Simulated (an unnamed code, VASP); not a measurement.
# SnSe2 in two plane-wave programs

One calculation is typed for both programs; each brings its own data sets. How far apart do they land? The cell is taken from a series of runs on this material, whose earlier steps may have relaxed, scaled, displaced or heated it; both programs get it as it stands.

Program: the unnamed code. Level of theory: plane waves, with VASP 6.6.1 beside it; PBE. Results are calculated unless marked as measured.

### 1. Set-up

The cell holds 6 atoms: 2 Sn and 4 Se. Cell: a = 3.824 Å, b = 3.824 Å, c = 43.500 Å, α = 90.0°, β = 90.0°, γ = 120.0°. Vacuum lies along c.

### 2. VASP: G0W0 gap, PBE

Quasiparticle shifts depend on high empty states and on the cores, so they are the hardest test of two PAW sets.

Lines of VASP's logs that name or quote its potential files are left out.

The run reads the wave functions of an earlier VASP run, which isn't shown here.

The input, INCAR:

```
SYSTEM = SnSe2
PREC = Accurate
ENCUT = 300
ISMEAR = 0
SIGMA = 0.01
LREAL = .FALSE.
GGA = PE
NBANDS = 354
ALGO = EVGW0
NELMGW = 1
ENCUTGW = 41
NOMEGA = 64
PRECFOCK = Fast
NBANDSGW = 34
LWAVE = .FALSE.
LCHARG = .FALSE.
```

The input, POSCAR:

```
SnSe2
1.0
    3.8236047219      0.0000000000      0.0000000000
   -1.9118023609      3.3113388232      0.0000000000
    0.0000000000      0.0000000000     43.5000000000
Sn Se
2 4
Direct
    0.0000000000      0.0000000000      0.4203222531
    0.0000000000      0.0000000000      0.5796777469
    0.3333333333      0.6666666667      0.4571002177
    0.6666666667      0.3333333333      0.3835456328
    0.6666666667      0.3333333333      0.6164543672
    0.3333333333      0.6666666667      0.5428997823
```

The input, KPOINTS:

```
Automatic mesh
0
Gamma
6 6 1
0 0 0
```

Potentials, in the order of the species: Sn_d_GW and Se_GW (PBE family, release 64).

On the command line:

```bash
export OMP_NUM_THREADS=3
mpirun -np 1 vasp_std
```

Numbers of over 12 decimals in the logs are rounded to 6 here.

What it wrote:

```text
[banner, memory and clock lines left out]
running    1 mpi-ranks, on    1 nodes
 distrk:  each k-point on    1 cores,    1 groups
 distr:  one band on    1 cores,    1 groups
 Offloading initialized ...    1 GPUs detected
 POSCAR found type information on POSCAR SnSe
 POSCAR found :  2 types and       6 ions
|                                                                             |
|           W    W    AA    RRRRR   N    N  II  N    N   GGGG   !!!           |
|           W    W   A  A   R    R  NN   N  II  NN   N  G    G  !!!           |
|           W    W  A    A  R    R  N N  N  II  N N  N  G       !!!           |
|           W WW W  AAAAAA  RRRRR   N  N N  II  N  N N  G  GGG   !            |
|           WW  WW  A    A  R   R   N   NN  II  N   NN  G    G                |
|           W    W  A    A  R    R  N    N  II  N    N   GGGG   !!!           |
|                                                                             |
|     The default for ENCUTGWSOFT is different in this version of VASP.       |
|     please manually set ENCUTGWSOFT =41 in the INCAR file.                  |
|                                                                             |

 LDA part: xc-table for (Slater+PW92), standard interpolation
 found WAVECAR, reading the header
 POSCAR, INCAR and KPOINTS ok, starting setup
 FFT: planning ... GRIDC
 FFT: planning ... GRID_SOFT
 FFT: planning ... GRID
 reading WAVECAR
 the WAVECAR file was read successfully
 initial charge from wavefunction

 The Fermi energy was updated, please check that it is located mid-gap
 values below the HOMO (VB) or above the LUMO (CB) will cause erroneous energies
 E-fermi :  -3.0512

 calculate exact exchange contribution
 the WAVEDER file was read successfully
energies w=
    0.000    0.000    0.284    0.000    0.567    0.000    0.849    0.000
    1.129    0.000    1.407    0.000    1.681    0.000    1.953    0.000
    2.221    0.000    2.486    0.000    2.747    0.000    3.005    0.000
    3.259    0.000    3.509    0.000    3.756    0.000    4.001    0.000
    4.243    0.000    4.483    0.000    4.721    0.000    4.957    0.000
    5.193    0.000    5.428    0.000    5.664    0.000    5.900    0.000
    6.137    0.000    6.376    0.000    6.617    0.000    6.862    0.000
    7.111    0.000    7.364    0.000    7.623    0.000    7.888    0.000
    8.162    0.000    8.443    0.000    8.735    0.000    9.038    0.000
    9.354    0.000    9.685    0.000   10.033    0.000   10.400    0.000
   10.790    0.000   11.204    0.000   11.648    0.000   12.125    0.000
   12.641    0.000   13.201    0.000   13.814    0.000   14.489    0.000
   15.237    0.000   16.072    0.000   17.012    0.000   18.081    0.000
   19.307    0.000   20.730    0.000   22.404    0.000   24.400    0.000
   26.825    0.000   29.830    0.000   33.652    0.000   38.673    0.000
   45.551    0.000   55.535    0.000   71.314    0.000   99.915    0.000
 responsefunction array rank=     354
 LDA part: xc-table for (Slater+PW92), standard interpolation

 allocating  64 responsefunctions rank=   354
 shmem allocating  64 responsefunctions rank=   354
 response function shared by NCSHMEM nodes    1
 Doing            64  frequencies on each core in blocks of            64
NQ=   1    0.0000    0.0000    0.0000,
|.........|.........|.........|.........|.........|.........|.........|.........
 performed        782000 updates of chi_q(r,r)
 total number of BLAS operations        446.28 Gflops
NQ=   2    0.1667    0.0000    0.0000,
|.........|.........|.........|.........|.........|.........|.........|.........
 performed       2045000 updates of chi_q(r,r)
 total number of BLAS operations       1350.27 Gflops
NQ=   3    0.3333    0.0000    0.0000,
|.........|.........|.........|.........|.........|.........|.........|.........
 performed       3308000 updates of chi_q(r,r)
 total number of BLAS operations       2398.69 Gflops
NQ=   4    0.5000    0.0000    0.0000,
|.........|.........|.........|.........|.........|.........|.........|.........
 performed       4355000 updates of chi_q(r,r)
 total number of BLAS operations       3289.13 Gflops
NQ=   5    0.1667    0.1667    0.0000,
|.........|.........|.........|.........|.........|.........|.........|.........
 performed       5691000 updates of chi_q(r,r)
 total number of BLAS operations       4397.45 Gflops
NQ=   6    0.3333    0.1667    0.0000,
|.........|.........|.........|.........|.........|.........|.........|.........
 performed       7171000 updates of chi_q(r,r)
 total number of BLAS operations       5782.87 Gflops
NQ=   7    0.3333    0.3333    0.0000,
|.........|.........|.........|.........|.........|.........|.........|.........
 performed       8073000 updates of chi_q(r,r)
 total number of BLAS operations       6688.03 Gflops
 resolving degeneracies of screened two electron integrals

 calculate QP shifts <psi_nk| G(iteration)W_0 |psi_nk>: iteration 1
 entering main loop
```

OUTCAR, selected parts (step 2):

```text
ion  position               nearest neighbor table
   1  0.000  0.000  0.420-   4 2.73   4 2.73   4 2.73   3 2.73   3 2.73   3 2.73
   2  0.000  0.000  0.580-   5 2.73   5 2.73   5 2.73   6 2.73   6 2.73   6 2.73
   3  0.333  0.667  0.457-   1 2.73   1 2.73   1 2.73
   4  0.667  0.333  0.384-   1 2.73   1 2.73   1 2.73
   5  0.667  0.333  0.616-   2 2.73   2 2.73   2 2.73
   6  0.333  0.667  0.543-   2 2.73   2 2.73   2 2.73

  LATTYP: Found a hexagonal cell.
 ALAT       =     3.8236047219
 C/A-ratio  =    11.3766989958

 Subroutine GETGRP returns: Found 12 space group operations
 (whereof 12 operations were pure point group operations)

The static configuration has the point symmetry D_3h.

 Found      7 irreducible k-points:

   k-points           NKPTS =      7   k-points in BZ     NKDIM =     36   number of bands    NBANDS=    354

   dimension x,y,z NGX =    24 NGY =   24 NGZ =  250
   dimension x,y,z NGXF=    48 NGYF=   48 NGZF=  500

   ENCUT  =  300.0 eV  22.05 Ry    4.70 a.u.   5.40  5.40 61.43*2*pi/ulx,y,z

   NELECT =      52.0000    total number of electrons

  energy-cutoff  :      300.00
  volume of cell :      550.76
      direct lattice vectors                 reciprocal lattice vectors
     3.823604722  0.000000000  0.000000000     0.261533310  0.150996327 -0.000000000
    -1.911802361  3.311338823  0.000000000     0.000000000  0.301992654  0.000000000
     0.000000000  0.000000000 43.500000000     0.000000000 -0.000000000  0.022988506

 k-points in reciprocal lattice and weights: Automatic mesh
   0.00000000  0.00000000  0.00000000       0.028
   0.16666667  0.00000000  0.00000000       0.167
   0.33333333  0.00000000  0.00000000       0.167
   0.50000000  0.00000000  0.00000000       0.083
   0.16666667  0.16666667  0.00000000       0.167
   0.33333333  0.16666667  0.00000000       0.333
   0.33333333  0.33333333  0.00000000       0.056

 E-fermi :  -3.0512

 QP shifts <psi_nk| G(iteration)W_0 |psi_nk>: iteration 1
 for sc-GW calculations column KS-energies equals QP-energies in previous step
 and V_xc(KS)=  KS-energies - (<T + V_ion + V_H > + <T+V_H+V_ion>^1  + <V_x>^1)
 k-point   1 :       0.0000    0.0000    0.0000
  band No.  KS-energies  QP-energies   sigma(KS)   V_xc(KS)     V^pw_x(r,r')   Z            occupation Imag(sigma)
    ...
     23      -3.4719      -3.6281     -12.4287     -12.2212     -14.2207       0.7530       2.0000       0.0621
     24      -3.4719      -3.6281     -12.4287     -12.2212     -14.2207       0.7530       2.0000       0.0621
     25      -3.4291      -3.5790     -12.4591     -12.2604     -14.2398       0.7545       2.0000       0.0605
     26      -3.4291      -3.5790     -12.4591     -12.2604     -14.2398       0.7545       2.0000       0.0605
     27      -1.9909      -1.1921      -9.9209     -10.9293      -7.7531       0.7921       0.0000      -0.0339
     28      -1.4707      -0.5774     -10.3161     -11.4545      -8.0080       0.7847       0.0000      -0.0439
     29      -0.3033       0.4336      -8.9880      -9.9079      -5.8081       0.8010       0.0000      -0.0582
     30      -0.2296       0.5230      -9.0643     -10.0056      -5.8556       0.7994       0.0000      -0.0592
    ...

 k-point   2 :       0.1667    0.0000    0.0000
  band No.  KS-energies  QP-energies   sigma(KS)   V_xc(KS)     V^pw_x(r,r')   Z            occupation Imag(sigma)
    ...
     23      -4.4861      -4.7048     -12.1583     -11.8648     -14.2855       0.7449       2.0000       0.0980
     24      -4.0333      -4.3069     -11.9544     -11.5857     -14.1016       0.7421       2.0000       0.0827
     25      -3.4190      -3.5810     -12.4233     -12.2088     -14.2344       0.7550       2.0000       0.0611
     26      -3.3663      -3.5200     -12.4663     -12.2632     -14.2671       0.7568       2.0000       0.0597
     27      -1.2409      -0.3011     -10.6091     -11.8297      -8.2847       0.7700       0.0000      -0.0539
     28      -1.0249      -0.0578     -10.6719     -11.9302      -8.2165       0.7685       0.0000      -0.0619
     29       0.3755       1.0992      -8.7240      -9.6294      -5.5263       0.7992       0.0000      -0.0755
     30       0.6535       1.4629      -9.0602     -10.0785      -5.8145       0.7948       0.0000      -0.0848
    ...

 k-point   3 :       0.3333    0.0000    0.0000
  band No.  KS-energies  QP-energies   sigma(KS)   V_xc(KS)     V^pw_x(r,r')   Z            occupation Imag(sigma)
    ...
     23      -4.4004      -4.7330     -11.7726     -11.3189     -14.0523       0.7330       2.0000       0.1015
     24      -3.8753      -4.1338     -12.1037     -11.7560     -14.2003       0.7436       2.0000       0.0772
     25      -3.6365      -3.8389     -12.3153     -12.0458     -14.2028       0.7508       2.0000       0.0685
     26      -3.5747      -3.7669     -12.3696     -12.1139     -14.2445       0.7518       2.0000       0.0666
     27      -2.1878      -1.3901      -9.9348     -10.9601      -7.6444       0.7781       0.0000      -0.0374
     28      -2.0095      -1.1760     -10.0773     -11.1511      -7.7262       0.7761       0.0000      -0.0410
     29       0.6272       1.3482      -8.8017      -9.7086      -5.5674       0.7950       0.0000      -0.0809
     30       0.9803       1.7704      -9.0604     -10.0604      -5.7409       0.7901       0.0000      -0.0943
    ...

 k-point   4 :       0.5000    0.0000    0.0000
  band No.  KS-energies  QP-energies   sigma(KS)   V_xc(KS)     V^pw_x(r,r')   Z            occupation Imag(sigma)
    ...
     23      -4.3591      -4.6883     -11.7846     -11.3357     -13.9988       0.7333       2.0000       0.0988
     24      -3.9085      -4.1695     -12.0188     -11.6677     -14.0363       0.7432       2.0000       0.0766
     25      -3.7618      -3.9816     -12.2699     -11.9758     -14.2009       0.7473       2.0000       0.0735
     26      -3.6969      -3.9064     -12.3280     -12.0483     -14.2459       0.7490       2.0000       0.0713
     27      -2.7361      -2.0047      -9.7947     -10.7332      -7.6899       0.7792       0.0000      -0.0286
     28      -2.5008      -1.7231     -10.0305     -11.0297      -7.8818       0.7784       0.0000      -0.0319
     29       0.5516       1.2520      -8.7994      -9.6791      -5.5449       0.7962       0.0000      -0.0787
     30       0.8429       1.5921      -8.9952      -9.9408      -5.6771       0.7923       0.0000      -0.0891
    ...

[... 3 further parts left out ...]
```

(Continued in part 2 of 2.)

[Lines on the potential files, build, host, timing and source positions are cut from VASP's logs without a mark.]

[Logs are printed without paths, hosts, clocks, repeated set-up lines and the standing remarks that a program may print on its own settings, such as how far it seeks lower states.]

[Hosts, paths, dates, database ids (printed as entryN), source tags and the programs' standing remarks are cut or masked in the printed files.]

[VASP runs that did not converge can be left out without a line of their own.]
